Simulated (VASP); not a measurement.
Method: PBEsol GGA, VASP's PBE PAW potentials (set 64) (plane waves; VASP).

VASP ran on this input.

**KPOINTS**
```
K-points
0
gamma
9 9 9
0 0 0
```

**INCAR**
```
# general
SYSTEM  = TbTe
PREC    = Accurate
ENCUT   = 400
LREAL   = .False.
LASPH   = .True.

# electronic loop
EDIFF   = 1E-6
NELM    = 100
ALGO    = Normal
LMAXMIX = 6

# smearing
ISMEAR  = 1
SIGMA   = 0.1

# functional
GGA     = PS

# ions
IBRION  = 2
NSW     = 60
ISIF    = 3
EDIFFG  = -0.01

# output
LWAVE   = .False.
LCHARG  = .False.
```

POSCAR:
```
TbTe
1
    0.0000000000     3.0829050000     3.0829050000
    3.0829050000     0.0000000000     3.0829050000
    3.0829050000     3.0829050000     0.0000000000
Tb Te
1 1
Direct
  0.0000000000   0.0000000000   0.0000000000
  0.5000000000   0.5000000000   0.5000000000
```

POTCAR, in this order: Tb_3 Te (PBE.64 set). Program: vasp_std.

What VASP printed:

**OSZICAR**
```
       N       E                     dE             d eps       ncg     rms          rms(c)
DAV:   1     0.367544876658E+02    0.36754E+02   -0.56484E+03   770   0.914E+02
DAV:   2    -0.887551974439E+01   -0.45630E+02   -0.43782E+02   940   0.193E+02
DAV:   3    -0.112028647169E+02   -0.23273E+01   -0.22259E+01  1047   0.337E+01
DAV:   4    -0.112528943186E+02   -0.50030E-01   -0.48371E-01  1019   0.509E+00
DAV:   5    -0.112545570962E+02   -0.16628E-02   -0.16606E-02  1109   0.697E-01    0.190E+01
DAV:   6    -0.112311735585E+02    0.23384E-01   -0.72355E-02  1038   0.172E+00    0.117E+01
DAV:   7    -0.112372966057E+02   -0.61230E-02   -0.48953E-02  1168   0.166E+00    0.285E-01
DAV:   8    -0.112351572859E+02    0.21393E-02   -0.11085E-02   942   0.666E-01    0.792E-02
DAV:   9    -0.112351844997E+02   -0.27214E-04   -0.49322E-04   952   0.186E-01    0.717E-02
DAV:  10    -0.112351849180E+02   -0.41827E-06   -0.89322E-06   976   0.253E-02
   1 F= -.11235185E+02 E0= -.11234884E+02  d E =-.112352E+02
       N       E                     dE             d eps       ncg     rms          rms(c)
DAV:   1    -0.114554507222E+02   -0.22027E+00   -0.45844E+00   773   0.160E+01    0.308E+00
DAV:   2    -0.113037545598E+02    0.15170E+00   -0.18678E-01   806   0.354E+00    0.171E+00
DAV:   3    -0.112425747958E+02    0.61180E-01   -0.19110E-01   949   0.337E+00    0.877E-01
DAV:   4    -0.112426068765E+02   -0.32081E-04   -0.25854E-03   910   0.465E-01    0.765E-01
DAV:   5    -0.112422820895E+02    0.32479E-03   -0.57675E-04   881   0.183E-01    0.106E-01
DAV:   6    -0.112422752516E+02    0.68379E-05   -0.57429E-05   973   0.606E-02    0.734E-02
DAV:   7    -0.112422742538E+02    0.99782E-06   -0.67023E-06  1074   0.212E-02
   2 F= -.11242274E+02 E0= -.11242109E+02  d E =-.708934E-02
       N       E                     dE             d eps       ncg     rms          rms(c)
DAV:   1    -0.112916954362E+02   -0.49420E-01   -0.84497E-01   770   0.695E+00    0.132E+00
DAV:   2    -0.112640417588E+02    0.27654E-01   -0.34585E-02   785   0.152E+00    0.746E-01
DAV:   3    -0.112527995002E+02    0.11242E-01   -0.35587E-02   973   0.143E+00    0.368E-01
DAV:   4    -0.112527977713E+02    0.17289E-05   -0.45490E-04   915   0.189E-01    0.314E-01
DAV:   5    -0.112527294243E+02    0.68347E-04   -0.11867E-04   878   0.818E-02    0.324E-02
DAV:   6    -0.112527256137E+02    0.38106E-05   -0.10394E-05   955   0.248E-02    0.219E-02
DAV:   7    -0.112527248554E+02    0.75829E-06   -0.89612E-07   532   0.845E-03
   3 F= -.11252725E+02 E0= -.11252496E+02  d E =-.175399E-01
```

OUTCAR:
```
------------------------ aborting loop because EDIFF is reached ----------------------------------------
  FORCE on cell =-STRESS in cart. coord.  units (eV):
  Direction    XX          YY          ZZ          XY          YZ          ZX
  --------------------------------------------------------------------------------------
  Total       -0.0002995     -0.0002995     -0.0002995      0.0000000      0.0000000      0.0000000
  in kB       -0.0085033     -0.0085033     -0.0085033      0.0000000      0.0000000      0.0000000
  external PRESSURE =      -0.0085033 kB  Pullay stress =       0.0000000 kB
  volume of cell :       56.43
      direct lattice vectors                 reciprocal lattice vectors
    -0.000000000  3.044271668  3.044271668    -0.164242898  0.164242898  0.164242898
     3.044271668  0.000000000  3.044271668     0.164242898 -0.164242898  0.164242898
     3.044271668  3.044271668  0.000000000     0.164242898  0.164242898 -0.164242898
  FREE ENERGIE OF THE ION-ELECTRON SYSTEM (eV)
  ---------------------------------------------------
  free  energy   TOTEN  =       -11.2527248554 eV

  energy  without entropy=      -11.2520381564  energy(sigma->0) =      -11.25249596

 reached required accuracy - stopping structural energy minimisation
```
(Selected blocks of OUTCAR.)

CONTCAR:
```
TbTe
   1.00000000000000
    -0.0000000000000000    3.0442716677430495    3.0442716677430495
     3.0442716677430495    0.0000000000000000    3.0442716677430495
     3.0442716677430495    3.0442716677430495    0.0000000000000000
  Tb              Te
     1     1
Direct
     0.0000000000000000    0.0000000000000000    0.0000000000000000
     0.5000000000000000    0.5000000000000000    0.5000000000000000
```

The 4f electrons are frozen in the core of the lanthanide potential, so 4f levels, which can set the real gap, and their magnetism are missing. Energy and stress use the plane-wave basis of the starting cell.

The structure comes from a computed database's TbTe entry (Fm-3m); how it stands against other phases isn't given here. This run relaxes it. Symmetry was kept, so distortions that lower it aren't found. The electron count is odd and the run is not spin-polarised, which forces a metal.
